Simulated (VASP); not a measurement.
Set up this calculation in VASP 6.6.1, as the native input.

| Item | Value |
| --- | --- |
| Task | band structure |
| Functional | SCAN |
| Potentials or basis | VASP PAW PBE potentials, release 64 (Zn, P) |
| Cutoff | 520 eV |
| k mesh | 8 × 8 × 8 |
| Occupations | fermi-dirac, width 0.05 eV |
| Spin | no spin polarisation |
| Further INCAR settings | ALGO = Normal; EDIFF = 1e-06; NBANDS = 16 |

The structure of ZnP lies in POSCAR:

```
ZnP
1.0
    3.4193851600      0.0000000000      0.0000000000
    0.0000000000      3.4193851600      0.0000000000
    0.0000000000      0.0000000000      3.4193851600
Zn P
1 1
Direct
    0.0000000000      0.0000000000      0.0000000000
    0.5000000000      0.5000000000      0.5000000000
```

The cell was built by a generator and needn't be a form met in nature.

The input as run:

INCAR

```
SYSTEM = ZnP
ALGO = Normal
EDIFF = 1E-6
ENCUT = 520
ISIF = 2
ISMEAR = -1
LASPH = .TRUE.
LCHARG = .FALSE.
LMIXTAU = .TRUE.
LREAL = .FALSE.
LWAVE = .FALSE.
METAGGA = SCAN
NBANDS = 16
NELM = 80
PREC = Accurate
SIGMA = 0.05
```

KPOINTS

```
k-points
0
G
  8 8 8
  0 0 0
```

KPOINTS_OPT

```
path GXMGRX,MR
15
line-mode
reciprocal
 0.0000000000  0.0000000000  0.0000000000  G
 0.0000000000  0.5000000000  0.0000000000  X

 0.0000000000  0.5000000000  0.0000000000  X
 0.5000000000  0.5000000000  0.0000000000  M

 0.5000000000  0.5000000000  0.0000000000  M
 0.0000000000  0.0000000000  0.0000000000  G

 0.0000000000  0.0000000000  0.0000000000  G
 0.5000000000  0.5000000000  0.5000000000  R

 0.5000000000  0.5000000000  0.5000000000  R
 0.0000000000  0.5000000000  0.0000000000  X

 0.5000000000  0.5000000000  0.0000000000  M
 0.5000000000  0.5000000000  0.5000000000  R
```

Potentials or basis: VASP PAW PBE potentials, release 64 (Zn, P).

Command:

```bash
$ cat potpaw_PBE.64/Zn/POTCAR potpaw_PBE.64/P/POTCAR > POTCAR
$ mpirun -np 1 vasp_std > vasp.out
```

It gave:

| Quantity | Value |
| --- | --- |
| Pressure | -13.9 GPa |
| Band gap along the path | none (metal or under the smearing width) |

Caveat: the PAW data sets were made with another functional, which shifts forces and pressure a little.

Run time: 110 s on 1 thread of Intel(R) Xeon(R) Platinum 8488C (Sapphire Rapids) (shared host), peak memory 0.19 GiB.
